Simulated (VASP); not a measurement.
# A vacancy on the Ba site in Ba2BiSb2, part 3 of 5

How easily does a vacancy on the Ba site form in Ba2BiSb2? The host is relaxed first, then a supercell is run with and without the defect. The start is a cell from a database of measured crystal structures.

VASP 6.6.1, plane waves and PAW; the level of theory is named at each step.

Still holding for the runs below: The k-mesh is coarse for a metal.

So far. Step 2 (Relaxing the host crystal): The run ended after 8 ionic steps, 0.070 eV below its first step, once forces and stress met EDIFFG = -0.02. Step 3 (The perfect supercell): The host is treated as a metal, as its relaxation found a gap under 0.3 eV or none, and only the neutral defect is run.

## Step 4: Reference Ba

This step: LDA; plane waves and PAW (Ba_sv) (VASP 6.6.1).

System of this step: Ba. Symmetry: Im-3m, No. 229, cubic system. The conventional cell has a = 5.020 Å, b = 5.020 Å, c = 5.020 Å, α = 90.00°, β = 90.00°, γ = 90.00°. Nearest to Ba lie 8 Ba at 4.35 Å.

The reference for Ba is its crystal, relaxed at the cutoff of the large cell.

INCAR reads:

```
SYSTEM = Ba
PREC = Normal
ENCUT = 300
EDIFF = 1E-05
NELM = 120
ISMEAR = 1
SIGMA = 0.1
LREAL = Auto
ALGO = Fast
GGA = CA
NBANDS = 11
LORBIT = 11
LWAVE = .FALSE.
LCHARG = .FALSE.
KPAR = 4
LASPH = .TRUE.
IBRION = 2
NSW = 25
ISIF = 3
EDIFFG = -0.02
POTIM = 0.4
```

POSCAR reads:

```
Ba
1.0
   -2.5100000000      2.5100000000      2.5100000000
    2.5100000000     -2.5100000000      2.5100000000
    2.5100000000      2.5100000000     -2.5100000000
Ba
1
Direct
    0.0000000000      0.0000000000      0.0000000000
```

KPOINTS reads:

```
Automatic mesh
0
Gamma
8 8 8
0 0 0
```

Potentials, in the order of the species: Ba_sv (LDA family, release 64).

On the command line:

```sh
mpirun -np 4 vasp_std
```

The log of the run:

```text
[banner, memory and clock lines left out]
running    4 mpi-ranks, on    1 nodes
 distrk:  each k-point on    1 cores,    4 groups
 distr:  one band on    1 cores,    1 groups

 POSCAR found type information on POSCAR Ba
 POSCAR found :  1 types and       1 ions
|                                                                             |
|               ----> ADVICE to this user running VASP <----                  |
|                                                                             |
|     You have a (more or less) 'small supercell' and for smaller cells       |
|     it is recommended to use the reciprocal-space projection scheme!        |
|     The real-space optimization is not efficient for small cells and it     |
|     is also less accurate ...                                               |
|     Therefore, set LREAL=.FALSE. in the INCAR file.                         |
|                                                                             |

 LDA part: xc-table for (Slater(with rela. corr.)+CA(PZ))
 , standard interpolation
 POSCAR, INCAR and KPOINTS ok, starting setup
 FFT: planning ... GRIDC
 FFT: planning ... GRID_SOFT
 FFT: planning ... GRID
 WAVECAR not read
 entering main loop
       N       E                     dE             d eps       ncg     rms          rms(c)
DAV:   1     0.373761246604E+02    0.37376E+02   -0.31616E+03   646   0.480E+02
DAV:   2    -0.616701227512E+00   -0.37993E+02   -0.37195E+02   775   0.114E+02
DAV:   3    -0.217586113924E+01   -0.15592E+01   -0.15369E+01   776   0.225E+01
DAV:   4    -0.221822664072E+01   -0.42366E-01   -0.42336E-01   865   0.390E+00
DAV:   5    -0.221969971030E+01   -0.14731E-02   -0.14729E-02   856   0.547E-01    0.169E+00
RMM:   6    -0.221620116708E+01    0.34985E-02   -0.26405E-03   638   0.514E-01    0.101E+00
RMM:   7    -0.221415553002E+01    0.20456E-02   -0.73566E-03   652   0.819E-01    0.381E-02
RMM:   8    -0.221436616016E+01   -0.21063E-03   -0.14343E-03   709   0.185E-01    0.266E-02
RMM:   9    -0.221439092133E+01   -0.24761E-04   -0.16285E-04   590   0.518E-02    0.162E-02
RMM:  10    -0.221439397028E+01   -0.30490E-05   -0.25594E-05   530   0.266E-02
   1 F= -.22143940E+01 E0= -.22143956E+01  d E =-.221439E+01
 curvature:   0.00 expect dE= 0.000E+00 dE for cont linesearch  0.000E+00
 trial: gam= 0.00000 g(F)=  0.299E-63 g(S)=  0.333E-01 ort = 0.000E+00 (trialstep = 0.100E+01)
 search vector abs. value=  0.333E-01
 bond charge predicted
       N       E                     dE             d eps       ncg     rms          rms(c)
DAV:   1    -0.247720577710E+01   -0.26281E+00   -0.66499E+00   721   0.178E+01    0.213E+00
RMM:   2    -0.229099128738E+01    0.18621E+00   -0.32574E-01   638   0.449E+00    0.980E-01
RMM:   3    -0.223566223825E+01    0.55329E-01   -0.24189E-01   671   0.323E+00    0.157E-01
RMM:   4    -0.223992365980E+01   -0.42614E-02   -0.28875E-02   713   0.854E-01    0.178E-01
RMM:   5    -0.224005683476E+01   -0.13317E-03   -0.43419E-03   743   0.322E-01    0.253E-01
RMM:   6    -0.224118171163E+01   -0.11249E-02   -0.17852E-03   752   0.172E-01    0.190E-01
RMM:   7    -0.224166666001E+01   -0.48495E-03   -0.63634E-04   734   0.950E-02    0.119E-01
RMM:   8    -0.224153822076E+01    0.12844E-03   -0.95760E-05   671   0.593E-02    0.966E-02
RMM:   9    -0.224143581143E+01    0.10241E-03   -0.15029E-04   685   0.843E-02    0.371E-02
RMM:  10    -0.224142526991E+01    0.10542E-04   -0.35380E-05   613   0.386E-02    0.200E-02
RMM:  11    -0.224142574443E+01   -0.47452E-06   -0.72281E-06   418   0.180E-02
   2 F= -.22414257E+01 E0= -.22412424E+01  d E =-.270318E-01
[...]
3 F= -.22556024E+01 E0= -.22555904E+01  d E =-.412084E-01
 curvature:  -1.16 expect dE=-0.522E-03 dE for cont linesearch -0.522E-03
 ZBRENT: extrapolating
 opt :   2.3598  next Energy=    -2.256115 (dE=-0.417E-01)
 bond charge predicted
       N       E                     dE             d eps       ncg     rms          rms(c)
DAV:   1    -0.227393904306E+01   -0.18338E-01   -0.49264E-01   698   0.485E+00    0.587E-01
RMM:   2    -0.226000690044E+01    0.13932E-01   -0.24616E-02   638   0.124E+00    0.270E-01
RMM:   3    -0.225586958711E+01    0.41373E-02   -0.17418E-02   665   0.882E-01    0.491E-02
RMM:   4    -0.225617085116E+01   -0.30126E-03   -0.20371E-03   708   0.230E-01    0.504E-02
RMM:   5    -0.225615776391E+01    0.13087E-04   -0.31193E-04   699   0.907E-02    0.860E-02
RMM:   6    -0.225627898540E+01   -0.12122E-03   -0.15401E-04   651   0.486E-02    0.328E-02
RMM:   7    -0.225628913113E+01   -0.10146E-04   -0.33713E-05   534   0.244E-02    0.230E-02
RMM:   8    -0.225628761330E+01    0.15178E-05   -0.77959E-06   430   0.113E-02
   4 F= -.22562876E+01 E0= -.22563543E+01  d E =-.418936E-01
 curvature:  -1.14 expect dE=-0.495E-05 dE for cont linesearch -0.495E-05
 trial: gam= 0.00000 g(F)=  0.239E-59 g(S)=  0.435E-05 ort =-0.381E-03 (trialstep = 0.127E+01)
 search vector abs. value=  0.435E-05
 reached required accuracy - stopping structural energy minimisation
```

Wall time 3.4 s (4 MPI ranks of Intel Xeon 6975P-C (Granite Rapids), shared host); peak memory 0.48 GiB; 11 s of CPU time.

OUTCAR, selected parts (step 4):

```text
  LATTYP: Found a body centered cubic cell.
 ALAT       =     5.0200000000

 Subroutine GETGRP returns: Found 48 space group operations
 (whereof 48 operations were pure point group operations)

The static configuration has the point symmetry O_h .

 Found     29 irreducible k-points:

   k-points           NKPTS =     29   k-points in BZ     NKDIM =     29   number of bands    NBANDS=     11

   dimension x,y,z NGX =    18 NGY =   18 NGZ =   18
   dimension x,y,z NGXF=    36 NGYF=   36 NGZF=   36

   ENCUT  =  300.0 eV  22.05 Ry    4.70 a.u.   6.14  6.14  6.14*2*pi/ulx,y,z

   NELECT =      10.0000    total number of electrons

 E-fermi :   1.8325

 k-point     1 :       0.0000    0.0000    0.0000
  band No.  band energies     occupation
      1     -26.6614      2.00000
      2     -11.5100      2.00000
      3     -11.5100      2.00000
      4     -11.5100      2.00000
      5      -0.8681      2.00000
      6       3.8518      0.00000
      7       3.8518      0.00000
      8       3.8518      0.00000
      9       5.5252      0.00000
     10       5.5252      0.00000
    ...

 k-point     2 :       0.1250    0.0000    0.0000
  band No.  band energies     occupation
      1     -26.6494      2.00000
      2     -11.6290      2.00000
      3     -11.5454      2.00000
      4     -11.5111      2.00000
      5      -0.5244      2.00000
      6       3.5894     -0.00000
      7       3.6896     -0.00000
      8       4.2081      0.00000
      9       5.1753      0.00000
     10       5.5033      0.00000
    ...

  Total        0.0061328      0.0061328      0.0061328     -0.0000000     -0.0000000      0.0000000
  in kB        0.1805416      0.1805416      0.1805416     -0.0000000     -0.0000000      0.0000000
  external PRESSURE =       0.1805416 kB  Pullay stress =       0.0000000 kB

  energy-cutoff  :      300.00
  volume of cell :       54.42
      direct lattice vectors                 reciprocal lattice vectors
    -2.387318429  2.387318429  2.387318429     0.000000000  0.209440012  0.209440012
     2.387318429 -2.387318429  2.387318429     0.209440012  0.000000000  0.209440012
     2.387318429  2.387318429 -2.387318429     0.209440012  0.209440012  0.000000000

 POSITION                                       TOTAL-FORCE (eV/Angst)
 -----------------------------------------------------------------------------------
     -2.38732      2.38732      2.38732        -0.000000     -0.000000      0.000000
 -----------------------------------------------------------------------------------
    total drift:                                0.000000      0.000000     -0.000000

  FREE ENERGIE OF THE ION-ELECTRON SYSTEM (eV)
  ---------------------------------------------------
  free  energy   TOTEN  =        -2.2562876133 eV

  energy  without entropy=       -2.2564876052  energy(sigma->0) =       -2.25635428

 total charge
# of ion       s       p       d       tot
------------------------------------------
    1        2.080   5.522   0.339   7.941

[... 1 part as in an earlier step ...]

[... 7 further parts left out ...]
```

CONTCAR:

```
Ba
   1.00000000000000
    -2.3873184294742851    2.3873184294742851    2.3873184294742851
     2.3873184294742851   -2.3873184294742851    2.3873184294742851
     2.3873184294742851    2.3873184294742851   -2.3873184294742851
  Ba
     1
Direct
     1.0000000000000000    0.0000000000000000    0.0000000000000000
```

After so large a change of volume the plane waves of the start cell no longer fit, so the final stress carries a basis-set error. The run keeps the 48 symmetry operations of its start, so it cannot find a distortion of lower symmetry.

Step by step:

```csv
step,energy less that of the first step (eV),largest force (eV/Å),pressure (GPa),volume (Å³)
1,0.0000,0.0000,-1.36,63.25
2,-0.0270,0.0000,-0.87,59.40
3,-0.0412,0.0000,-0.18,55.37
4,-0.0419,0.0000,0.02,54.42
```

```csv
"conventional cell, symmetrised",before,after,change
a (Å),5.020,4.775,-4.9 %
b (Å),5.020,4.775,-4.9 %
c (Å),5.020,4.775,-4.9 %
volume (Å³/atom),63.25,54.42,-14.0 %
```

The relaxed structure:

```xyz
1
Lattice="-2.3873 2.3873 2.3873 2.3873 -2.3873 2.3873 2.3873 2.3873 -2.3873" Properties=species:S:1:pos:R:3 pbc="T T T"
Ba    0.0000    0.0000    0.0000
```

Numbers from this step:

```
electronic cycles       : 40
electrons               : 10
free energy (TOTEN)     : -2.256 eV
energy at zero smearing : -2.256 eV
Fermi energy            : 1.833 eV
```

The run ended after 4 ionic steps, 0.042 eV below its first step, once forces and stress met EDIFFG = -0.02.

Energy at zero smearing: -2.25635 eV.

(Part 3 of 5 ends here.)

[Lines on the potential files, build, host, timing and source positions are cut from VASP's logs without a mark.]

[Logs are printed without paths, hosts, clocks, repeated set-up lines and the standing remarks that a program may print on its own settings, such as how far it seeks lower states.]

[Hosts, paths, dates, database ids (printed as entryN), source tags and the programs' standing remarks are cut or masked in the printed files.]

[In band tables of VASP the shares of atoms and orbitals are scaled to a sum of 1 inside the atoms' spheres.]

[Runs that stopped without an error message from VASP are left out.]
